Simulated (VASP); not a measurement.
```xyz
2
Lattice="0.0000 2.1816 2.1816 2.1816 0.0000 2.1816 2.1816 2.1816 0.0000" Properties=species:S:1:pos:R:3 pbc="T T T"
Tl     0.0000     0.0000     0.0000
F      2.1816     2.1816     2.1816
```

The numbers are results of r2SCAN meta-GGA, VASP's PBE PAW potentials (set 64) (plane waves; VASP 6.6.1), not measurements. Settings: 520 eV cut-off, 9×9×9 Γ-centred mesh, Gaussian smearing of 0.050 eV, potentials Tl_d F.

Energy and stress use the plane-wave basis of the starting cell.

**Question.** The ions, cell shape and volume are relaxed. Give the cell that the relaxation ends in.

**Answer.** 
```xyz
2
Lattice="0.0000 2.6157 2.6157 2.6157 0.0000 2.6157 2.6157 2.6157 0.0000" Properties=species:S:1:pos:R:3 pbc="T T T"
Tl     2.6157     0.0000     2.6157
F      2.6157     2.6157     2.6157
```
Space group Fm-3m (225), at a tolerance of 0.03 Å.

**Question.** How do energy and volume change from the first to the last step?

**Answer.** The energy (σ→0) changes by -2710.4 meV/atom and the volume by +72.4 %, in 19 ionic steps.

The structure was generated: TlF was put into the rock salt type (Fm-3m), which need not be its known phase. This run relaxes it. Symmetry was kept, so distortions that lower it aren't found.
